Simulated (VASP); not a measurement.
A convergence study with VASP on MnAs (NiAs type): one setting is varied, all else stays as given below, so the limit is that of these other settings.

```
CELL_PARAMETERS angstrom
      1.86000    -3.22161     0.00000
      1.86000     3.22161     0.00000
      0.00000     0.00000     5.70000
ATOMIC_POSITIONS crystal
  Mn 0.00000 0.00000 0.50000
  Mn 0.00000 0.00000 0.00000
  As 0.33333 0.66667 0.25000
  As 0.66667 0.33333 0.75000
```
Starting moments (μB, in the order of the record's atoms Mn Mn As As): 3.6 3.6 0.0 0.0.

All values below come from PBE GGA, VASP's PBE PAW potentials (set 64) (plane waves; VASP). The tightest run used: 550 eV cut-off, 19×19×10 Γ-centred mesh, first-order Methfessel-Paxton smearing of 0.10 eV, potentials Mn_pv As.

The moments were started parallel, and other spin orders were not tried in this run.

The settings run are 1×1×1 mesh; 2×2×1 mesh; 3×3×2 mesh; 4×4×2 mesh; 5×5×3 mesh; 6×6×3 mesh; 7×7×4 mesh; 8×8×4 mesh; 9×9×5 mesh; 10×10×5 mesh; 11×11×6 mesh; 12×12×7 mesh; 13×13×7 mesh; 14×14×8 mesh; 15×15×8 mesh; 16×16×9 mesh; 17×17×9 mesh; 18×18×10 mesh; 19×19×10 mesh. From which on does the energy per atom stay within 0.002 eV/atom of the tightest run?

From 8×8×4 mesh on: it is off by 0.0010 there and by no more than 0.002 in any finer run, while 7×7×4 mesh is off by 0.0023.
| setting | E (eV/atom) | pressure (GPa) | moment (μB) | irreducible k-points | difference judged (eV/atom) |
|---|---|---|---|---|---|
| 1×1×1 mesh | -4.5549 | -11.00 | 4.635 | 1 | 2.4987 |
| 2×2×1 mesh | -7.1214 | -5.71 | 6.500 | 2 | 0.0678 |
| 3×3×2 mesh | -7.0323 | -5.66 | 6.017 | 6 | 0.0213 |
| 4×4×2 mesh | -7.0569 | -6.51 | 5.812 | 8 | 0.0033 |
| 5×5×3 mesh | -7.0469 | -2.86 | 6.558 | 10 | 0.0067 |
| 6×6×3 mesh | -7.0389 | -3.53 | 6.326 | 14 | 0.0147 |
| 7×7×4 mesh | -7.0559 | -3.57 | 6.352 | 24 | 0.0023 |
| 8×8×4 mesh | -7.0526 | -3.54 | 6.329 | 30 | 0.0010 |
| 9×9×5 mesh | -7.0528 | -4.04 | 6.267 | 36 | 0.0008 |
| 10×10×5 mesh | -7.0534 | -4.15 | 6.240 | 42 | 0.0002 |
| 11×11×6 mesh | -7.0524 | -3.38 | 6.383 | 64 | 0.0012 |
| 12×12×7 mesh | -7.0536 | -3.70 | 6.319 | 76 | 0.0000 |
| 13×13×7 mesh | -7.0539 | -3.80 | 6.299 | 84 | 0.0003 |
| 14×14×8 mesh | -7.0530 | -3.94 | 6.284 | 120 | 0.0006 |
| 15×15×8 mesh | -7.0528 | -3.91 | 6.287 | 135 | 0.0008 |
| 16×16×9 mesh | -7.0534 | -3.50 | 6.361 | 150 | 0.0002 |
| 17×17×9 mesh | -7.0534 | -3.61 | 6.337 | 165 | 0.0002 |
| 18×18×10 mesh | -7.0535 | -3.81 | 6.299 | 222 | 0.0001 |
| 19×19×10 mesh | -7.0536 | -3.80 | 6.304 | 240 | 0.0000 |

The compound is MnAs in the NiAs type structure. The cell was not relaxed at this level.
